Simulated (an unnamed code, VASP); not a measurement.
# WS2: VASP beside the unnamed code, part 3 of 3

Aim: how closely do two programs agree when they are given the same cell, functional and k mesh? The cell is taken from a series of runs on this material, whose earlier steps may have relaxed, scaled, displaced or heated it; both programs get it as it stands.

VASP 6.6.1 and the unnamed code.

So far: Starting point; the unnamed code: zone-centre phonons, PBEsol, pair 1; VASP: zone-centre phonons, PBEsol, pair 1; Comparison.

## (5) VASP: zone-centre phonons, PBEsol, pair 2

Level of this step: PBEsol, no spin polarisation; plane waves and PAW (W, S) (VASP).

Second derivatives magnify differences that forces hide, and they need a tight electronic threshold.

INCAR reads:

```
SYSTEM = WS2
PREC = Accurate
ENCUT = 600
EDIFF = 1E-08
NELM = 120
ISMEAR = 1
SIGMA = 0.2
LREAL = .FALSE.
ALGO = Normal
GGA = PS
NBANDS = 15
LASPH = .TRUE.
LORBIT = 11
LWAVE = .FALSE.
LCHARG = .FALSE.
ISIF = 2
IBRION = 8
GGA_COMPAT = .FALSE.
NELMDL = -8
KPAR = 2
```

POSCAR reads:

```
WS2
1.0
    3.1443413190      0.0000000000      0.0000000000
   -1.5721706595      2.7503102551      0.0000000000
    0.0000000000      0.0000000000     29.5040000000
W S
1 2
Direct
    0.0000000000      0.0000000000      0.3389370933
    0.3320449498      0.6640898997      0.3925462448
    0.6679550502      0.3359101003      0.2853279418
```

KPOINTS reads:

```
Automatic mesh
0
Gamma
15 15 1
0 0 0
```

The projector-augmented-wave data sets are W and S (PBE family, release 64).

The run is started by

```sh
$ mpirun -np 2 vasp_std
```

Numbers of over 12 decimals in the logs are rounded to 6 here.

Output:

```text
[banner, memory and clock lines left out]
running    2 mpi-ranks, on    1 nodes
[...]
[... a notice as in an earlier step ...]

 LDA part: xc-table for (Slater+PW92), standard interpolation
 POSCAR, INCAR and KPOINTS ok, starting setup
[...]
entering main loop
       N       E                     dE             d eps       ncg     rms          rms(c)
DAV:   1     0.143938404247E+03    0.14394E+03   -0.61625E+03  1920   0.950E+02
DAV:   2    -0.707148428920E+01   -0.15101E+03   -0.14168E+03  3326   0.170E+02
DAV:   3    -0.254339703030E+02   -0.18362E+02   -0.18154E+02  2711   0.734E+01
DAV:   4    -0.258317686086E+02   -0.39780E+00   -0.39298E+00  2558   0.133E+01
[...]
DAV:  29    -0.243916636828E+02   -0.33047E-07    0.70122E-10  1940   0.567E-05    0.437E-05
DAV:  30    -0.243916637079E+02   -0.25109E-07    0.63069E-10  1681   0.598E-05    0.238E-05
DAV:  31    -0.243916637112E+02   -0.32601E-08    0.78766E-10  1723   0.318E-05
   1 F= -.24391664E+02 E0= -.24391202E+02  d E =-.138373E-02
[...]
RMM:  12    -0.931386285181E-01   -0.30611E-07   -0.15005E-08  3687   0.284E-05    0.120E-05
RMM:  13    -0.931385809591E-01    0.47559E-07   -0.30652E-08  3499   0.219E-05    0.288E-06
RMM:  14    -0.931385732478E-01    0.77112E-08   -0.55979E-08  3461   0.164E-05    0.147E-06
 first order change of Fermi-energy   0.84912E-02
 force on displaced ion       2 direction 2 :  -0.000  -6.615   0.092
 Linear response progress:
  Degree of freedom:   6/  6
       N       E                     dE             d eps       ncg     rms          rms(c)
RMM:   1    -0.161313484273E+00   -0.16131E+00    0.21527E-02  4614   0.218E+00
RMM:   2    -0.158184492297E+00    0.31290E-02   -0.34927E-03  3113   0.442E-01    0.355E-01
RMM:   3    -0.158169752416E+00    0.14740E-04   -0.42402E-04  3268   0.124E-01    0.249E-01
RMM:   4    -0.158455273045E+00   -0.28552E-03   -0.38475E-04  3214   0.935E-02    0.620E-02
[...]
RMM:  16    -0.158339174287E+00    0.16707E-07   -0.19789E-08  3788   0.473E-05    0.311E-06
RMM:  17    -0.158339153492E+00    0.20795E-07   -0.85630E-08  3739   0.371E-05    0.169E-06
RMM:  18    -0.158339150857E+00    0.26344E-08   -0.76511E-08  3468   0.317E-05    0.111E-06
 first order change of Fermi-energy  -0.51649E+00
 force on displaced ion       2 direction 3 :   0.000   0.100 -14.773
 Linear response finished
```

OUTCAR, selected parts (step 5):

```text
  Total       -0.1089142     -0.6984500     -0.0661770      0.0000000      0.0012855      0.0000000
  in kB       -0.6839158     -4.3858485     -0.4155522      0.0000000      0.0080720      0.0000000
  external PRESSURE =      -1.8284388 kB  Pullay stress =       0.0000000 kB

 POSITION                                       TOTAL-FORCE (eV/Angst)
 -----------------------------------------------------------------------------------
      0.00000      0.00000     10.00000         0.000000     -0.000000      0.000000
     -0.00000      1.82645     11.58168         0.000000      0.000364     -0.018442
      1.57217      0.92386      8.41832         0.000000     -0.000364      0.018442
 -----------------------------------------------------------------------------------
    total drift:                                0.000000      0.000001     -0.000016

[... 1 part as in an earlier step ...]

[... 1 further part left out ...]
```

## (6) the unnamed code: zone-centre phonons, PBEsol, pair 2

The same cell, functional, mesh and smearing now go to the unnamed code, which takes its cutoff from its data sets.

The cell is taken from a series of runs on this material, whose earlier steps may have relaxed, scaled, displaced or heated it; both programs get it as it stands.

input.yaml reads:

```yaml
crystal:
  lattice:
    - [3.144341319, 0.0, 0.0]
    - [-1.5721706595, 2.7503102551, 0.0]
    - [0.0, 0.0, 29.504]
  atoms:
    - { symbol: W, position: [0.0, 0.0, 0.3389370933] }
    - { symbol: S, position: [0.3320449499, 0.6640898997, 0.3925462448] }
    - { symbol: S, position: [0.6679550501, 0.3359101003, 0.2853279418] }
  periodic: [true, true, false]
kpoints:
  mp_grid: { grid: [15, 15, 1] }
hamiltonian:
  xc: pbesol
  pseudopotentials: { kind: paw, paw: { folder: soft_1 }, xc_functional: pbe }
scf:
  occupations: { method: methfessel_paxton, width: 0.2 }
output:
  eigenvalues: true
phonons:
  method: dfpt
```

The run is started by

```sh
$ dft run input.yaml --threads 4 --pin off --max-ram 16384MiB --backend cpu --events-out ev --progress --plain --runs-dir out
```

Output:

```text
[...]
Crystal: 3 atoms, lattice volume = 255.148 Å³
Basis set: ecut = 420 eV, 4979 PW (Γ), exchange–correlation on 48×48×400 points (8 copies of the dense FFT grid, shifted against one another)
Bands: 17, of which v1, the nominal top of the filled ones, is band 13 counted from 1 (12 counted from 0)
Symmetry: 4 space group operations
[...]
k-point 2: bands = [... 9 lower, -7.8167, -7.3749, -6.5792, -6.0285, -4.7024, -4.3536, -2.1121, -1.4589]
  k-point 63: bands = [... 9 lower, -9.5455, -9.2038, -8.0977, -5.2503, -4.6221, -2.5362, -2.4379, -0.2458]
[...]
ASR residual: 3.352e-5 → 0.000e0 eV/Å²; symmetrization residual: 1.138e-5 eV/Å²
[...]
ASR residual per site (eV/Å²): 3.35e-5 1.57e-5 1.55e-5
  Γ frequencies (cm⁻¹): 0.00 0.00 0.00 217.90 226.97 272.86 273.03 368.50 385.78
[...]
[key lines of the parts left out:]
SCF converged after 11 iterations
Free energy (F): -12029.154053 eV
Fermi energy:    -4.869533 eV
```

The job ended after 85 s (4 threads of Arm Neoverse V1, shared host; peak memory 1.2 GiB).

## (7) Side by side

What differs besides the data sets and the points named for the pairs above, as far as they apply: the data sets hold 26 valence electrons in the unnamed code (on its PAW soft_1 files) and 18 in VASP. Total energies have different zeros and are not compared.

The two programs side by side:

| quantity | unnamed code | VASP | difference |
| --- | --- | --- | --- |
| optical mode 1 (cm⁻¹) | 217.9 | 222.0 | -1.83 % |
| optical mode 2 (cm⁻¹) | 227.0 | 228.6 | -0.70 % |
| optical mode 3 (cm⁻¹) | 272.9 | 274.9 | -0.75 % |
| optical mode 4 (cm⁻¹) | 273.0 | 275.6 | -0.94 % |
| optical mode 5 (cm⁻¹) | 368.5 | 372.8 | -1.17 % |
| optical mode 6 (cm⁻¹) | 385.8 | 387.9 | -0.56 % |

Modes are paired by rising frequency, not by their patterns, so a pair may set unlike modes beside each other; they are those without the splitting of longitudinal modes. Where the cell holds vacuum, a pressure given here is an average over it and none of the material.

## (8) Results

```
r.m.s. difference of the optical zone-centre modes, each program's sorted by frequency (zone-centre phonons, PBEsol, pair 1) : 3.4 cm⁻¹
difference in optical mode 1 (zone-centre phonons, PBEsol, pair 1)                                                           : -1.9 %
r.m.s. difference of the optical zone-centre modes, each program's sorted by frequency (zone-centre phonons, PBEsol, pair 2) : 3.0 cm⁻¹
difference in optical mode 1 (zone-centre phonons, PBEsol, pair 2)                                                           : -1.8 %
```

**Reading.** The r.m.s. difference of the optical zone-centre modes, each program's sorted by frequency is 3.4 cm⁻¹ (zone-centre phonons, PBEsol, pair 1). The data sets hold unlike numbers of valence electrons (26 in the unnamed code and 18 in VASP), so part of the differences may come from the potentials. Among the rows given in per cent, the largest difference of the zone-centre phonons, PBEsol, pair 1 pair is in optical mode 1, -1.9 %. Among the rows given in per cent, the largest difference of the zone-centre phonons, PBEsol, pair 2 pair is in optical mode 1, -1.8 %. How closely two codes agree says nothing of how well the functional describes the real material.

[Lines on the potential files, build, host, timing and source positions are cut from VASP's logs without a mark.]

[Logs are printed without paths, hosts, clocks, repeated set-up lines and the standing remarks that a program may print on its own settings, such as how far it seeks lower states.]

[Hosts, paths, dates, database ids (printed as entryN), source tags and the programs' standing remarks are cut or masked in the printed files.]

[VASP runs that did not converge can be left out without a line of their own.]
